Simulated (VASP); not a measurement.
Calculation: LDA (Ceperley-Alder, Perdew-Zunger), VASP's LDA PAW potentials (set 64) (plane waves; VASP).

VASP input:

**POSCAR**
```
As
1.0
  3.6803640000  -1.8800000000   0.0000000000
  3.6803640000   1.8800000000   0.0000000000
  2.7200240000   0.0000000000   3.1114220000
As
2
Cartesian
  2.2883307040   0.0000000000   0.7062927940
  7.7924212960   0.0000000000   2.4051292060
```

KPOINTS:
```
Automatic mesh
0
Gamma
11 11 11
0 0 0
```

### INCAR
```
ALGO = Normal
EDIFF = 1E-6
EDIFFG = -0.01
ENCUT = 520
IBRION = 2
ISIF = 3
ISMEAR = 1
LASPH = .True.
LCHARG = .False.
LMAXMIX = 4
LREAL = .False.
LWAVE = .False.
NELM = 100
NSW = 60
PREC = Accurate
SIGMA = 0.1
SYSTEM = As
```

POTCAR, in this order: As (LDA.64 set). Program: vasp_std.

Output of the run:

### OSZICAR
```
       N       E                     dE             d eps       ncg     rms          rms(c)
DAV:   1     0.307477970184E+02    0.30748E+02   -0.43663E+03  2628   0.925E+02
DAV:   2    -0.949589642900E+01   -0.40244E+02   -0.39004E+02  3962   0.125E+02
DAV:   3    -0.108051024271E+02   -0.13092E+01   -0.13067E+01  3049   0.274E+01
DAV:   4    -0.108123145043E+02   -0.72121E-02   -0.72105E-02  3306   0.214E+00
DAV:   5    -0.108123320632E+02   -0.17559E-04   -0.17558E-04  2986   0.981E-02    0.357E+00
DAV:   6    -0.107805318900E+02    0.31800E-01   -0.10505E-02  2889   0.652E-01    0.211E+00
DAV:   7    -0.107641624657E+02    0.16369E-01   -0.20261E-02  2829   0.925E-01    0.727E-02
DAV:   8    -0.107641225842E+02    0.39881E-04   -0.45717E-04  2703   0.168E-01    0.227E-02
DAV:   9    -0.107641272660E+02   -0.46818E-05   -0.32614E-05  3021   0.408E-02    0.111E-02
DAV:  10    -0.107641268822E+02    0.38384E-06   -0.21379E-06  1987   0.972E-03
   1 F= -.10764127E+02 E0= -.10764127E+02  d E =-.107641E+02
       N       E                     dE             d eps       ncg     rms          rms(c)
DAV:   1    -0.107877420751E+02   -0.23615E-01   -0.54801E-01  2670   0.427E+00    0.522E-01
DAV:   2    -0.107774016450E+02    0.10340E-01   -0.15637E-02  2681   0.890E-01    0.302E-01
DAV:   3    -0.107731479927E+02    0.42537E-02   -0.12750E-02  2711   0.633E-01    0.700E-02
DAV:   4    -0.107731281732E+02    0.19819E-04   -0.15130E-04  2814   0.103E-01    0.500E-02
DAV:   5    -0.107731154560E+02    0.12717E-04   -0.20864E-05  3241   0.332E-02    0.141E-02
DAV:   6    -0.107731153685E+02    0.87482E-07   -0.26143E-06  2595   0.119E-02
   2 F= -.10773115E+02 E0= -.10773145E+02  d E =-.898849E-02
       N       E                     dE             d eps       ncg     rms          rms(c)
DAV:   1    -0.107753988884E+02   -0.22834E-02   -0.62235E-02  2672   0.143E+00    0.176E-01
DAV:   2    -0.107742322485E+02    0.11666E-02   -0.17705E-03  2691   0.302E-01    0.103E-01
DAV:   3    -0.107737468241E+02    0.48542E-03   -0.14402E-03  2718   0.213E-01    0.228E-02
DAV:   4    -0.107737445723E+02    0.22518E-05   -0.16820E-05  2802   0.344E-02    0.161E-02
DAV:   5    -0.107737431757E+02    0.13966E-05   -0.22189E-06  1931   0.110E-02    0.446E-03
DAV:   6    -0.107737431705E+02    0.51542E-08   -0.32994E-07  1327   0.448E-03
   3 F= -.10773743E+02 E0= -.10773796E+02  d E =-.961629E-02
       N       E                     dE             d eps       ncg     rms          rms(c)
DAV:   1    -0.107810056906E+02   -0.72625E-02   -0.27620E-01  2639   0.311E+00    0.196E-01
DAV:   2    -0.107804885135E+02    0.51718E-03   -0.84388E-03  2769   0.709E-01    0.101E-01
DAV:   3    -0.107799715409E+02    0.51697E-03   -0.16263E-03  2882   0.234E-01    0.221E-02
DAV:   4    -0.107799713861E+02    0.15484E-06   -0.56423E-05  2876   0.598E-02    0.176E-02
DAV:   5    -0.107799696837E+02    0.17024E-05   -0.53093E-06  3009   0.150E-02    0.603E-03
DAV:   6    -0.107799697118E+02   -0.28092E-07   -0.69942E-07  1351   0.631E-03
   4 F= -.10779970E+02 E0= -.10780076E+02  d E =-.622654E-02
       N       E                     dE             d eps       ncg     rms          rms(c)
DAV:   1    -0.107931461690E+02   -0.13176E-01   -0.17219E+00  2651   0.778E+00    0.497E-01
DAV:   2    -0.107898566132E+02    0.32896E-02   -0.52201E-02  2786   0.177E+00    0.253E-01
DAV:   3    -0.107866658531E+02    0.31908E-02   -0.99093E-03  2885   0.582E-01    0.565E-02
DAV:   4    -0.107866641400E+02    0.17132E-05   -0.35464E-04  2854   0.150E-01    0.460E-02
DAV:   5    -0.107866531946E+02    0.10945E-04   -0.33620E-05  3177   0.378E-02    0.157E-02
DAV:   6    -0.107866534393E+02   -0.24466E-06   -0.44686E-06  2650   0.157E-02
   5 F= -.10786653E+02 E0= -.10786746E+02  d E =-.129103E-01
       N       E                     dE             d eps       ncg     rms          rms(c)
DAV:   1    -0.107884570863E+02   -0.18039E-02   -0.31459E-02  2702   0.109E+00    0.121E-01
DAV:   2    -0.107880257705E+02    0.43132E-03   -0.76130E-04  2765   0.201E-01    0.691E-02
DAV:   3    -0.107878226416E+02    0.20313E-03   -0.53349E-04  2968   0.134E-01    0.166E-02
DAV:   4    -0.107878222107E+02    0.43088E-06   -0.59101E-06  2843   0.212E-02
   6 F= -.10787822E+02 E0= -.10787911E+02  d E =-.116877E-02
       N       E                     dE             d eps       ncg     rms          rms(c)
DAV:   1    -0.107881015108E+02   -0.27887E-03   -0.75333E-03  2702   0.534E-01    0.591E-02
DAV:   2    -0.107879987217E+02    0.10279E-03   -0.18124E-04  2788   0.979E-02    0.336E-02
DAV:   3    -0.107879506199E+02    0.48102E-04   -0.12730E-04  2981   0.653E-02    0.814E-03
DAV:   4    -0.107879505149E+02    0.10498E-06   -0.14573E-06  2339   0.105E-02
   7 F= -.10787951E+02 E0= -.10788044E+02  d E =-.129708E-02
       N       E                     dE             d eps       ncg     rms          rms(c)
DAV:   1    -0.107882886643E+02   -0.33804E-03   -0.85862E-03  2799   0.613E-01    0.584E-02
DAV:   2    -0.107881791885E+02    0.10948E-03   -0.33983E-04  2975   0.132E-01    0.337E-02
DAV:   3    -0.107881365868E+02    0.42602E-04   -0.13179E-04  2997   0.679E-02    0.631E-03
DAV:   4    -0.107881362447E+02    0.34210E-06   -0.47283E-06  2813   0.174E-02
   8 F= -.10788136E+02 E0= -.10788217E+02  d E =-.185730E-03
       N       E                     dE             d eps       ncg     rms          rms(c)
DAV:   1    -0.107881447029E+02   -0.81161E-05   -0.18589E-04  2792   0.902E-02    0.873E-03
DAV:   2    -0.107881424794E+02    0.22235E-05   -0.75448E-06  2964   0.198E-02    0.513E-03
DAV:   3    -0.107881415852E+02    0.89414E-06   -0.26499E-06  2303   0.972E-03
   9 F= -.10788142E+02 E0= -.10788226E+02  d E =-.191070E-03
       N       E                     dE             d eps       ncg     rms          rms(c)
DAV:   1    -0.107881629550E+02   -0.20476E-04   -0.48601E-04  2685   0.131E-01    0.118E-02
DAV:   2    -0.107881582254E+02    0.47296E-05   -0.15763E-05  2734   0.292E-02    0.802E-03
DAV:   3    -0.107881555875E+02    0.26379E-05   -0.67119E-06  2796   0.147E-02    0.136E-03
DAV:   4    -0.107881555809E+02    0.65140E-08   -0.44159E-08  1318   0.200E-03
  10 F= -.10788156E+02 E0= -.10788243E+02  d E =-.139957E-04
```

File OUTCAR:
```
------------------------ aborting loop because EDIFF is reached ----------------------------------------
  FORCE on cell =-STRESS in cart. coord.  units (eV):
  Direction    XX          YY          ZZ          XY          YZ          ZX
  --------------------------------------------------------------------------------------
  Total       -0.0116996      0.0009060     -0.0002948      0.0000000      0.0000000     -0.0038907
  in kB       -0.4581654      0.0354813     -0.0115458      0.0000000      0.0000000     -0.1523640
  external PRESSURE =      -0.1447433 kB  Pullay stress =       0.0000000 kB
  volume of cell :       40.91
      direct lattice vectors                 reciprocal lattice vectors
     3.502090038 -1.883412408 -0.057086085     0.140865879 -0.265475579 -0.116928836
     3.502090038  1.883412408 -0.057086085     0.140865879  0.265475579 -0.116928836
     2.540006926 -0.000000000  3.059983494     0.005255899  0.000000000  0.322436374
 POSITION                                       TOTAL-FORCE (eV/Angst)
 -----------------------------------------------------------------------------------
      2.20214     -0.00000      0.67969         0.007285     -0.000000      0.002249
      7.34205     -0.00000      2.26612        -0.007285      0.000000     -0.002249
 -----------------------------------------------------------------------------------
    total drift:                               -0.000000      0.000000     -0.000000
  FREE ENERGIE OF THE ION-ELECTRON SYSTEM (eV)
  ---------------------------------------------------
  free  energy   TOTEN  =       -10.7881555809 eV

  energy  without entropy=      -10.7884170702  energy(sigma->0) =      -10.78824274

 reached required accuracy - stopping structural energy minimisation
```
(Selected blocks of OUTCAR.)

File CONTCAR:
```
As
   1.00000000000000
     3.5020900376247290   -1.8834124083243946   -0.0570860849570537
     3.5020900376247290    1.8834124083243946   -0.0570860849570537
     2.5400069263155367   -0.0000000000000000    3.0599834944187041
  As
     2
Direct
     0.2307309919960232    0.2307309919960232    0.2307309919925961
     0.7692690080039769    0.7692690080039769    0.7692690080074038
```

OUTCAR:
```
 val. band max:        5.9170910792   @ k =   0.4545  -0.0000  -0.0000

 cond. band min:       6.1319721134   @ k =   0.3636   0.1818   0.1818


 Fermi energy:         6.0802085070

 k-point     1 :       0.0000    0.0000    0.0000
  band No.  band energies     occupation
      1      -9.3345      2.00000
      2       0.4507      2.00000
      3       3.5778      2.00000
      4       3.8510      2.00000
      5       3.8510      2.00000
      6       8.1260      0.00000
      7       9.1318      0.00000
      8       9.1318      0.00000
      9      12.4177      0.00000

 k-point     2 :       0.0909    0.0000   -0.0000
  band No.  band energies     occupation
      1      -9.2209      2.00000
      2      -0.0451      2.00000
      3       3.5974      2.00000
      4       3.7989      2.00000
      5       3.9896      2.00000
      6       8.1883      0.00000
      7       8.8719      0.00000
      8       8.9316      0.00000
      9      11.8711      0.00000

 k-point     3 :       0.1818    0.0000    0.0000
  band No.  band energies     occupation
      1      -8.8820      2.00000
      2      -1.1898      2.00000
      3       3.5253      2.00000
      4       3.6743      2.00000
      5       4.3543      2.00000
      6       7.9116     -0.00000
      7       8.3048      0.00000
      8       8.3675      0.00000
      9      11.6239      0.00000

 k-point     4 :       0.2727   -0.0000   -0.0000
  band No.  band energies     occupation
      1      -8.3241      2.00000
      2      -2.5639      2.00000
      3       3.4833      2.00000
      4       3.5399      2.00000
      5       4.7095      2.00000
      6       7.2272     -0.00000
      7       7.5070     -0.00000
      8       7.6886     -0.00000
      9      12.3090      0.00000

 k-point     5 :       0.3636    0.0000   -0.0000
  band No.  band energies     occupation
      1      -7.5645      2.00000
      2      -3.9448      2.00000
      3       3.4414      2.00000
...
```

Energy and stress use the plane-wave basis of the starting cell.

The compound is As in the a7 structure. This run relaxes it. Symmetry was kept, so distortions that lower it aren't found. The result is a semimetal, with no gap: the "val. band max" and "cond. band min" are only the levels on this k-mesh just below and above the Fermi energy, and the first belongs to band 6, which is empty at most k-points.
